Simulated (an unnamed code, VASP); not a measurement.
# Cross-check of MoS2 between VASP and the unnamed code, part 2 of 2

Wanted: the spread between two codes on one cell, functional and k mesh. The cell is taken from a series of runs on this material, whose earlier steps may have relaxed, scaled, displaced or heated it; both programs get it as it stands.

VASP 6.6.1 and the unnamed code.

So far: The starting structure; VASP: zone-centre phonons, PBEsol.

## Step 3: unnamed code: zone-centre phonons, PBEsol

Level of this step: the unnamed code beside VASP: Kohn-Sham DFT, plane waves, PBEsol (unnamed code).

The unnamed code runs on its PAW soft_1 files.

The same cell, functional, mesh and smearing now go to the unnamed code, which takes its cutoff from its data sets.

Contents of input.yaml:

```yaml
crystal:
  lattice:
    - [3.1127453568, 0.0, 0.0]
    - [-1.5563726784, 2.6957165545, 0.0]
    - [0.0, 0.0, 29.504]
  atoms:
    - { symbol: Mo, position: [0.0, 0.0, 0.3389370933] }
    - { symbol: S, position: [0.3333333333, 0.6666666667, 0.3933579843] }
    - { symbol: S, position: [0.6666666667, 0.3333333333, 0.2845162023] }
  periodic: [true, true, false]
kpoints:
  mp_grid: { grid: [18, 18, 1] }
hamiltonian:
  xc: pbesol
  pseudopotentials: { kind: paw, paw: { folder: soft_1 }, xc_functional: pbe }
scf:
  occupations: { method: methfessel_paxton, width: 0.2 }
output:
  eigenvalues: true
phonons:
  method: dfpt
```

Launch:

```bash
$ dft run input.yaml --threads 4 --pin off --max-ram 16384MiB --backend cpu --events-out ev --progress --plain --runs-dir out
```

Numbers of over 12 decimals in the logs are rounded to 6 here.

Output:

```text
Warning: crystal.symmetry: narrowed to the stabiliser of the run's FFT grids — unitary ops 12 → 6. A phonons.method: dfpt run fills in the rows of the dynamical matrix that it does not solve by its symmetry operations, which is exact only for operations that map its FFT grids onto themselves: filled in by any other, the frequencies could depend on the order in which like atoms are typed, or, by more than the grids' own error, on where the crystal sits among the grids' points. Excluded: 6 operations. The run can therefore solve more perturbations, solve them on more k-points, or both, and cost more. [rest of the remark cut]
Engine: dft, aarch64-unknown-linux-gnu
Pseudopotentials: kind: paw
Pseudopotential: Mo, paw, valence charge 14, recommended cutoff 420 eV (normal), soft_1/Mo.paw
Pseudopotential: S, paw, valence charge 6, recommended cutoff 420 eV (normal), soft_1/S.paw
Functional definition: PBEsol
  exchange = pbesol_x
  correlation = pbesol_c
Crystal: 3 atoms, lattice volume = 247.570 Å³
Basis set: ecut = 420 eV, 4803 PW (Γ), exchange–correlation on 48×48×400 points (8 copies of the dense FFT grid, shifted against one another)
Bands: 17, of which v1, the nominal top of the filled ones, is band 13 counted from 1 (12 counted from 0)
Symmetry: 12 space group operations
k-points: 91 of 324 (irreducible under 2 space group operations, time reversal used)
Non-local potential: Mo, projectors of the file, l = 0: 3, l = 1: 2, l = 2: 2, l = 3: 1
Non-local potential: S, projectors of the file, l = 0: 2, l = 1: 2, l = 2: 1
PAW form: soft (Blöchl's): semilocal exchange-correlation on the pseudo side does not see the compensation charge
PAW frozen core: Mo, regenerated for the run's functional, and the local potential with it (the file was generated under x = pbe(κ = 0.804, μ = 0.219515), c = pbe(β = 0.066725))
PAW frozen core: S, regenerated for the run's functional, and the local potential with it (the file was generated under x = pbe(κ = 0.804, μ = 0.219515), c = pbe(β = 0.066725))
PAW one-centre angular grid: Mo, 590 points (default); XC on 64 Gauss nodes
PAW one-centre angular grid: S, 110 points (default); XC on 64 Gauss nodes
Initial density: superposition of atomic densities (neutral atoms: chi_scale 0, normalization atom)
Initial wavefunctions: pseudopotential atomic-orbital guess
Functional: x = pbesol(κ = 0.804, μ = 0.123457), c = pbesol(β = 0.046)
SCF iter   1: F=—  HF=-6670.801751 eV  |F-HF|=—  |Δ(HF+E_count)|=         —  Δρ=4.09e-2  dr2=6.62e0  ethr=3.10e-3  ⟨swp⟩=16.1  Hψ=16917  notcnv=0
preconditioner: auto → LDOS  [insulator: Δε(μ)=0.133 eV  Ē_g=8.832 eV  σ=0.200 eV  W_gap=0.51  n_scr=16 (ndim 8)  ℏωp=10.0 eV  f_vac=0.753  D(μ)=1.27/eV (n_scr^D=8)  ε∞_Penn≈2.3  β→1.0]
SCF iter   2: F=—  HF=-6669.838990 eV  |F-HF|=—  |Δ(HF+E_count)|=   9.63e-1  S|Δr|=    0.00e0  Δρ=2.74e-2  dr2=2.27e0  ethr=3.10e-3  ⟨swp⟩=4.7  Hψ=5673  notcnv=0
SCF iter   3: F=—  HF=-6669.341606 eV  |F-HF|=—  |Δ(HF+E_count)|=   4.97e-1  S|Δr|=    0.00e0  Δρ=5.33e-3  dr2=1.12e-1  ethr=3.10e-3  ⟨swp⟩=3.2  Hψ=4372  notcnv=0
SCF iter   4: F=—  HF=-6669.322728 eV  |F-HF|=—  |Δ(HF+E_count)|=   1.89e-2  S|Δr|=    0.00e0  Δρ=6.58e-4  dr2=2.02e-3  ethr=4.30e-4  ⟨swp⟩=3.4  Hψ=3849  notcnv=0
SCF iter   5: F=—  HF=-6669.322704 eV  |F-HF|=—  |Δ(HF+E_count)|=   2.44e-5  S|Δr|=    0.00e0  Δρ=2.24e-4  dr2=8.80e-5  ethr=7.79e-6  ⟨swp⟩=3.5  Hψ=3646  notcnv=0
SCF iter   6: F=—  HF=-6669.322736 eV  |F-HF|=—  |Δ(HF+E_count)|=   3.21e-5  S|Δr|=    0.00e0  Δρ=6.56e-5  dr2=6.82e-6  ethr=3.39e-7  ⟨swp⟩=4.1  Hψ=4016  notcnv=0
SCF iter   7: F=—  HF=-6669.322745 eV  |F-HF|=—  |Δ(HF+E_count)|=   9.48e-6  S|Δr|=    0.00e0  Δρ=1.14e-5  dr2=1.60e-7  ethr=2.62e-8  ⟨swp⟩=3.6  Hψ=3494  notcnv=0
SCF iter   8: F=—  HF=-6669.322617 eV  |F-HF|=—  |Δ(HF+E_count)|=   1.29e-4  S|Δr|=    0.00e0  Δρ=1.50e-6  dr2=3.36e-9  ethr=6.15e-10  ⟨swp⟩=3.4  Hψ=3647  notcnv=0
SCF iter   9: F=—  HF=-6669.322617 eV  |F-HF|=—  |Δ(HF+E_count)|=   1.00e-8  S|Δr|=    0.00e0  Δρ=3.97e-7  dr2=3.05e-10  ethr=1.29e-11  ⟨swp⟩=4.0  Hψ=4120  notcnv=0
SCF iter  10: F=—  HF=-6669.322617 eV  |F-HF|=—  |Δ(HF+E_count)|=   3.07e-9  S|Δr|=    0.00e0  Δρ=7.89e-8  dr2=2.23e-11  ethr=1.17e-12  ⟨swp⟩=2.8  Hψ=2856  notcnv=0
SCF iter  11: F=-6669.322617 eV  HF=-6669.322617 eV  |F-HF|=1.00e-11  |Δ(HF+E_count)|=   1.20e-9  S|Δr|=    0.00e0  Δρ=1.24e-8  dr2=2.12e-13  ethr=1.00e-12  ⟨swp⟩=15.3  Hψ=14056  notcnv=0
SCF 1 converged in 11 iterations: F = -6669.322617 eV  dr2 = 2.12e-13
  greatest PAW one-centre occupation: 0.999 electrons in one spin orbital (limit 2), on the Mo atom at site 0 (counted from 0), in its partial waves of l = 0
DFPT response loops at Γ: preconditioner auto → none (partly filled bands, converged f_vac=0.759); β = 0.50; Broyden in place of MSR1
SCF converged after 11 iterations
Stability not checked: this state was not tested for a lower state beside it, because cold or Methfessel-Paxton smearing, or corrected tetrahedra, fill the levels in a way that the test cannot read (fill_not_monotonic; see scf.lower_state_search)
Free energy (F): -6669.322617 eV
Harris-Foulkes:  -6669.322617 eV  (|F-HF|=1.00e-11)
Internal energy: -6669.324386 eV  (E = F + TS)
E sigma→0 (E₀):  -6669.323059 eV
Entropy (-TS):   0.001769 eV (0.590 meV/atom)
Fermi energy:    -5.080398 eV
--- Per-component energies (eV) ---
  E_band       = -577.261583
  E_kinetic    = 634.210184
  E_local      = -44924.791002  (includes V_loc(G=0)·N_el)
  E_nonlocal   = 219.394440
  E_hartree    = 22029.206050
  E_xc         = -351.387825
  E_vxc        = -384.577165  (∫ρ·V_xc dr)
  E_paw        = -4338.679568  (= ΣΔE_a)
  E_vpaw       = -179.910207  (= ΣTr[D̂ρ^β])
  E_aug_tail   = 0.000042  (compensation charges beyond the density's cutoff)
  E_ewald      = 20062.390095
  E_core_change = 0.333199  (= ΣΔE_core)
  E_smearing   = 0.001769  (= −TS)
  E_closure    = 0.000000  (closes the sum)
  Σ components = -6669.322617   (vs F -6669.322617, Δ=0.00e0)
--- Band table (eV; the first three rows and the last of 91) ---
  k-point 0: bands = [... 9 lower, -8.2918, -6.3280, -5.9775, -5.9775, -5.0777, -5.0777, -1.7856, -1.7856]
  k-point 1: bands = [... 9 lower, -8.0356, -6.4138, -6.1843, -6.1731, -5.0125, -4.8957, -1.9778, -1.8162]
  k-point 2: bands = [... 9 lower, -7.7662, -6.9915, -6.5170, -6.2739, -4.9107, -4.5916, -2.3811, -1.8785]
  k-point 90: bands = [... 9 lower, -9.3466, -9.1564, -8.2304, -5.3331, -4.8686, -3.2176, -2.8651, -0.9390]
--- Phonons (Γ-DFPT): 6 representative perturbations + reference, on 91 of 324 k-points (Σ response iterations 33) ---
  ASR residual: 1.247e-5 → 0.000e0 eV/Å²; symmetrization residual: 1.978e-5 eV/Å²
  The last average, over the group as it would stand without the narrowing to the FFT grids, took up to 2.226e-6 eV/Å² of the zone centre's force constants
  ASR residual per site (eV/Å²): 1.25e-5 9.44e-6 6.32e-6
  Γ frequencies (cm⁻¹): 0.00 0.00 0.00 240.20 240.20 265.57 265.57 364.11 401.99
  non-analytic LO–TO correction: not included (Born effective charges unavailable; polar crystals: no LO–TO splitting at Γ)
```

It took 98 s on 4 threads of Arm Neoverse V1, shared host; peak memory 1.5 GiB.

## Step 4: Comparison

Known differences besides the potentials themselves: the unnamed code cuts the interaction across the vacuum, VASP repeats the sheet without a dipole correction; the cutoff is 420 eV in the unnamed code and 500 eV in VASP; the unnamed code makes its cores anew for this functional, VASP keeps those of its PBE data sets. Total energies have different zeros and are not compared.

Compared:

| quantity | unnamed code | VASP | difference |
| --- | --- | --- | --- |
| optical mode 1 to 2 (cm⁻¹) | 240.2 | 240.3 | -0.04 % |
| optical mode 3 to 4 (cm⁻¹) | 265.6 | 265.1 | +0.18 % |
| optical mode 5 (cm⁻¹) | 364.1 | 363.6 | +0.13 % |
| optical mode 6 (cm⁻¹) | 402.0 | 402.0 | +0.00 % |

Modes are paired by rising frequency, not by their patterns, so a pair may set unlike modes beside each other; they are those without the splitting of longitudinal modes. Where the cell holds vacuum, a pressure given here is an average over it and none of the material.

## Step 5: What came out

```yaml
r_m_s_difference_of_the_optical_zone_centre_modes_each_program_s_sorted_by_frequency_zone_centre_phonons_pbesol: 0.34 cm⁻¹
```

**Reading.** The r.m.s. difference of the optical zone-centre modes, each program's sorted by frequency is 0.34 cm⁻¹ (zone-centre phonons, PBEsol). Such differences can come from data sets, numerical settings and the points named under the comparisons, not from the functional's error against experiment.

[Lines on the potential files, build, host, timing and source positions are cut from VASP's logs without a mark.]

[Logs are printed without paths, hosts, clocks, repeated set-up lines and the standing remarks that a program may print on its own settings, such as how far it seeks lower states.]

[Hosts, paths, dates, database ids (printed as entryN), source tags and the programs' standing remarks are cut or masked in the printed files.]

[VASP runs that did not converge can be left out without a line of their own.]
